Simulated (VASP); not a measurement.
Computed with LDA (Ceperley-Alder, Perdew-Zunger), VASP's LDA PAW potentials (set 64) (plane waves; VASP).

The input files of a VASP run:

File POSCAR:
```
YN
1
    0.0000000000     2.4111855927     2.4111855927
    2.4111855927     0.0000000000     2.4111855927
    2.4111855927     2.4111855927     0.0000000000
Y N
1 1
Direct
  0.0000000000   0.0000000000   0.0000000000
  0.5000000000   0.5000000000   0.5000000000
```

**INCAR**
```
PREC=Accurate
SYSTEM=YN
LWAVE=.FALSE.
ALGO=Normal   ! blocked Davidson
EDIFF=1E-6   ! SCF stop (eV)
EDIFFG=-0.02   ! ionic stop
LASPH=.TRUE.   ! aspherical one-centre terms
IBRION=2   ! conjugate gradients
NSW=40   ! most ionic steps
LREAL=.FALSE.   ! projection in real space or not
ENCUT=620   ! plane-wave cut-off (eV)
SIGMA=0.1   ! width (eV)
ISMEAR=1
LMAXMIX=4
NELM=100
LCHARG=.FALSE.
ISIF=3   ! ions, shape and volume
```

File KPOINTS:
```
Automatic mesh
0
Gamma
13 13 13
0 0 0
```

POTCAR, in this order: Y_sv N (LDA.64 set). Program: vasp_std.

The run wrote:

File OSZICAR:
```
       N       E                     dE             d eps       ncg     rms          rms(c)
DAV:   1     0.609804312942E+02    0.60980E+02   -0.98057E+03  2016   0.154E+03
DAV:   2    -0.199328239858E+02   -0.80913E+02   -0.74640E+02  2608   0.272E+02
DAV:   3    -0.234072599385E+02   -0.34744E+01   -0.34396E+01  2680   0.473E+01
DAV:   4    -0.235351173597E+02   -0.12786E+00   -0.12775E+00  2596   0.837E+00
DAV:   5    -0.235381373324E+02   -0.30200E-02   -0.30197E-02  2628   0.103E+00    0.349E+01
DAV:   6    -0.201600546413E+02    0.33781E+01   -0.17867E+01  2272   0.309E+01    0.361E+01
DAV:   7    -0.199301785203E+02    0.22988E+00   -0.12708E+00  2540   0.852E+00    0.256E+01
DAV:   8    -0.198971740014E+02    0.33005E-01   -0.27254E-01  2460   0.466E+00    0.737E+00
DAV:   9    -0.198883596955E+02    0.88143E-02   -0.32025E-02  2384   0.158E+00    0.743E-01
DAV:  10    -0.198884410424E+02   -0.81347E-04   -0.66456E-04  2528   0.250E-01    0.591E-01
DAV:  11    -0.198885178196E+02   -0.76777E-04   -0.34848E-04  2260   0.208E-01    0.856E-02
DAV:  12    -0.198885153525E+02    0.24670E-05   -0.11864E-05  2776   0.327E-02    0.346E-02
DAV:  13    -0.198885151528E+02    0.19971E-06   -0.19013E-06  2148   0.943E-03
   1 F= -.19888515E+02 E0= -.19888515E+02  d E =-.198885E+02
```

**OUTCAR**
```
------------------------ aborting loop because EDIFF is reached ----------------------------------------
  FORCE on cell =-STRESS in cart. coord.  units (eV):
  Direction    XX          YY          ZZ          XY          YZ          ZX
  --------------------------------------------------------------------------------------
  Total       -0.0327597     -0.0327597     -0.0327597      0.0000000     -0.0000000      0.0000000
  in kB       -1.8720999     -1.8720999     -1.8720999      0.0000000     -0.0000000      0.0000000
  external PRESSURE =      -1.8720999 kB  Pullay stress =       0.0000000 kB
  volume of cell :       28.04
      direct lattice vectors                 reciprocal lattice vectors
     0.000000000  2.411185593  2.411185593    -0.207366866  0.207366866  0.207366866
     2.411185593  0.000000000  2.411185593     0.207366866 -0.207366866  0.207366866
     2.411185593  2.411185593  0.000000000     0.207366866  0.207366866 -0.207366866
 POSITION                                       TOTAL-FORCE (eV/Angst)
 -----------------------------------------------------------------------------------
      0.00000      0.00000      0.00000         0.000000      0.000000      0.000000
      2.41119      2.41119      2.41119        -0.000000     -0.000000     -0.000000
 -----------------------------------------------------------------------------------
    total drift:                                0.000000      0.000000      0.000000
  FREE ENERGIE OF THE ION-ELECTRON SYSTEM (eV)
  ---------------------------------------------------
  free  energy   TOTEN  =       -19.8885151528 eV

  energy  without entropy=      -19.8885145424  energy(sigma->0) =      -19.88851495

 reached required accuracy - stopping structural energy minimisation
```
(Selected blocks of OUTCAR.)

The compound is YN in the rock salt structure. It was relaxed first.
